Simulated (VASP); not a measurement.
Level of theory: PBE GGA, VASP's PBE PAW potentials (set 64) (plane waves; VASP).

VASP input:

**INCAR**
```
! general
SYSTEM  = HfSi2
PREC    = Accurate
ENCUT   = 300
LREAL   = .FALSE.
LASPH   = .TRUE.

! electronic loop
EDIFF   = 1E-6
NELM    = 100
ALGO    = Normal
LMAXMIX = 6

! smearing
ISMEAR  = -1
SIGMA   = 0.136

! functional
GGA     = PE

! ions
ISIF    = 2

! output
LWAVE   = .FALSE.
LCHARG  = .FALSE.
```

**KPOINTS**
```
kpoints
0
G
 7 7 7
0 0 0
```

**POSCAR**
```
HfSi2
1
    1.7674450000    -7.0720910000     0.0000000000
    1.7674450000     7.0720910000     0.0000000000
    0.0000000000     0.0000000000     3.5366630000
Hf Si
2 4
Direct
  0.8942600000   0.1057400000   0.2500000000
  0.1057400000   0.8942600000   0.7500000000
  0.2502100000   0.7497900000   0.2500000000
  0.7497900000   0.2502100000   0.7500000000
  0.4471700000   0.5528300000   0.7500000000
  0.5528300000   0.4471700000   0.2500000000
```

POTCAR, in this order: Hf_pv Si (PBE.64 set). Program: vasp_std.

At this cut-off the stress carries a Pulay error, which pulls relaxed volumes low. Unless said otherwise, spin-orbit coupling is left out, though it shifts the bands of the heavy elements here.

### Question
Predict the energy per atom (σ→0), pressure, band gap (on the k-mesh).

### Answer

```json
{
 "energy per atom (σ→0)": "-7393 meV/atom",
 "band gap (on the k-mesh)": "none (metal, semimetal or under 0.01 eV)",
 "pressure": "18.27 GPa"
}
```

**OSZICAR**
```
...
DAV:   7    -0.444440308490E+02    0.75777E-01   -0.12090E+00  3404   0.597E+00    0.402E+00
DAV:   8    -0.443960320232E+02    0.47999E-01   -0.37968E-01  3172   0.298E+00    0.845E-01
DAV:   9    -0.443963541036E+02   -0.32208E-03   -0.14959E-02  3392   0.744E-01    0.594E-01
DAV:  10    -0.443961237625E+02    0.23034E-03   -0.23219E-03  3508   0.204E-01    0.306E-01
DAV:  11    -0.443961148979E+02    0.88646E-05   -0.19925E-04  3482   0.706E-02    0.617E-02
DAV:  12    -0.443961131738E+02    0.17241E-05   -0.56651E-06  3488   0.156E-02    0.280E-02
DAV:  13    -0.443961123917E+02    0.78208E-06   -0.21546E-06  2726   0.795E-03
   1 F= -.44396112E+02 E0= -.44356140E+02  d E =-.799442E-01
```

The structure comes from a computed database's HfSi2 entry (Cmcm); how it stands against other phases isn't given here. The lattice was scaled by 0.98 from that entry's before the run (volume -5.9 %) and was not relaxed at this level, so the pressure is that of a compressed cell.
